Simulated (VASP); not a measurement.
Level of theory: PBE GGA, VASP's PBE PAW potentials (set 64) (plane waves; VASP).

VASP input:

File POSCAR:
```
KBr
1
    0.0000000000     3.0037221969     3.0037221969
    3.0037221969    -0.0000000000     3.0037221969
    3.0037221969     3.0037221969     0.0000000000
K Br
1 1
Direct
  0.0000000000   0.0000000000   0.0000000000
  0.5000000000   0.5000000000   0.5000000000
```

### KPOINTS
```
Automatic mesh
0
Gamma
8 8 8
0 0 0
```

**INCAR**
```
! general
SYSTEM  = KBr
PREC    = Accurate
ENCUT   = 500
LREAL   = .FALSE.
LASPH   = .TRUE.

! electronic loop
EDIFF   = 1E-6
NELM    = 100
ALGO    = Normal
LMAXMIX = 4

! smearing
ISMEAR  = 0
SIGMA   = 0.05

! functional
GGA     = PE

! ions
IBRION  = 2
NSW     = 40
ISIF    = 3
EDIFFG  = -0.02
PSTRESS = 100

! output
LWAVE   = .FALSE.
LCHARG  = .FALSE.
```

POTCAR, in this order: K_sv Br (PBE.64 set). Program: vasp_std.

Output of the run:

**OSZICAR**
```
       N       E                     dE             d eps       ncg     rms          rms(c)
DAV:   1     0.105380201360E+03    0.10538E+03   -0.73378E+03   696   0.118E+03
DAV:   2    -0.463146445370E+00   -0.10584E+03   -0.98489E+02   864   0.282E+02
DAV:   3    -0.567061592416E+01   -0.52075E+01   -0.51845E+01   928   0.592E+01
DAV:   4    -0.587940832520E+01   -0.20879E+00   -0.20855E+00  1172   0.982E+00
DAV:   5    -0.588068602562E+01   -0.12777E-02   -0.12777E-02   932   0.888E-01    0.576E+00
DAV:   6    -0.574056820150E+01    0.14012E+00   -0.23283E-01   844   0.293E+00    0.406E+00
DAV:   7    -0.573362465878E+01    0.69435E-02   -0.15012E-01   880   0.251E+00    0.138E+00
DAV:   8    -0.573799943755E+01   -0.43748E-02   -0.17402E-02   908   0.119E+00    0.176E-01
DAV:   9    -0.573819944353E+01   -0.20001E-03   -0.42270E-04   896   0.163E-01    0.961E-02
DAV:  10    -0.573855548625E+01   -0.35604E-03   -0.44381E-04   816   0.157E-01    0.465E-02
DAV:  11    -0.573856124672E+01   -0.57605E-05   -0.22061E-05   904   0.434E-02    0.742E-03
DAV:  12    -0.573856214390E+01   -0.89718E-06   -0.12646E-06   736   0.103E-02
   1 F= -.23555878E+01 E0= -.23555878E+01  d E =-.235559E+01
```

### OUTCAR
```
------------------------ aborting loop because EDIFF is reached ----------------------------------------
  FORCE on cell =-STRESS in cart. coord.  units (eV):
  Direction    XX          YY          ZZ          XY          YZ          ZX
  --------------------------------------------------------------------------------------
  Total        3.3851266      3.3851266      3.3851266      0.0000000      0.0000000     -0.0000000
  in kB      100.0636194    100.0636194    100.0636194      0.0000000      0.0000000     -0.0000000
  external PRESSURE =       0.0636194 kB  Pullay stress =     100.0000000 kB
  volume of cell :       54.20
      direct lattice vectors                 reciprocal lattice vectors
     0.000000000  3.003722197  3.003722197    -0.166460134  0.166460134  0.166460134
     3.003722197  0.000000000  3.003722197     0.166460134 -0.166460134  0.166460134
     3.003722197  3.003722197  0.000000000     0.166460134  0.166460134 -0.166460134
  FREE ENERGIE OF THE ION-ELECTRON SYSTEM (eV)
  ---------------------------------------------------
  free  energy   TOTEN  =        -5.7385621439 eV

  energy  without entropy=       -5.7385621439  energy(sigma->0) =       -5.73856214
  enthalpy is  TOTEN    =        -2.3555877935 eV   P V=        3.3829743504

 reached required accuracy - stopping structural energy minimisation
```
(Selected blocks of OUTCAR.)

The compound is KBr, kept in the rock salt structure, though at this pressure its stable form is of the CsCl type. It was relaxed first under an external pressure of 10 GPa.
